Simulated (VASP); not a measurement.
Here is the system:

```xyz
6
Lattice="1.7707 -3.0670 0.0000 1.7707 3.0670 0.0000 0.0000 0.0000 14.0452" Properties=species:S:1:pos:R:3 pbc="T T T"
Te     1.7861     0.9946    12.3676
Te     1.7183    -0.9665     5.3393
Te     1.8955    -0.9628     1.6987
Te     1.7123     0.9677     8.6745
Mo     1.7236     0.9866     3.5622
Mo     1.7886    -1.0196    10.4932
```

Calculation: PBE GGA, VASP's PBE PAW potentials (set 64) (plane waves; VASP). Run with EDIFF = 1E-03, 300 eV cut-off, 7×7×2 Γ-centred mesh, Fermi-Dirac smearing of 0.050 eV, potentials Te Mo_sv.

At this cut-off the stress carries a Pulay error, which pulls relaxed volumes low.

The ions are relaxed. Predict the relaxed structure.

```xyz
6
Lattice="1.7707 -3.0670 0.0000 1.7707 3.0670 0.0000 0.0000 0.0000 14.0452" Properties=species:S:1:pos:R:3 pbc="T T T"
Te     1.7631     0.9985    12.3259
Te     1.7786    -0.9990     5.3384
Te     1.7779    -0.9981     1.7200
Te     1.7632     0.9988     8.7068
Mo     1.7785     1.0457     3.5283
Mo     1.7632    -1.0459    10.5161
```
Space group P-1 (2), at a tolerance of 0.03 Å.

How much energy does the relaxation gain?

The energy (σ→0) changes by -35.3 meV/atom, in 12 ionic steps.

```tsv
step	E(σ→0) (eV)	max force (eV/Å)	pressure (GPa)	volume (Å³)
1	-35.8058	1.658	0.09	152.55
2	-35.9725	0.525	0.72	152.55
3	-35.9739	0.472	0.57	152.55
4	-36.0006	0.365	0.95	152.55
5	-36.0021	0.369	1.16	152.55
6	-36.0145	0.137	1.34	152.55
7	-36.0161	0.108	1.46	152.55
8	-36.0161	0.112	1.47	152.55
9	-36.0172	0.038	1.25	152.55
10	-36.0173	0.045	1.21	152.55
11	-36.0173	0.048	1.21	152.55
12	-36.0174	0.029	1.17	152.55
```

The structure is a typed MoTe2 crystal. In the starting cell atoms are displaced from their ideal sites. This run relaxes the ions in a fixed cell. The run is one of a series of settings (EDIFF = 1E-03, EDIFFG = -0.03, IBRION = 2, NSW = 50 against the base run), some of them coarse on purpose.
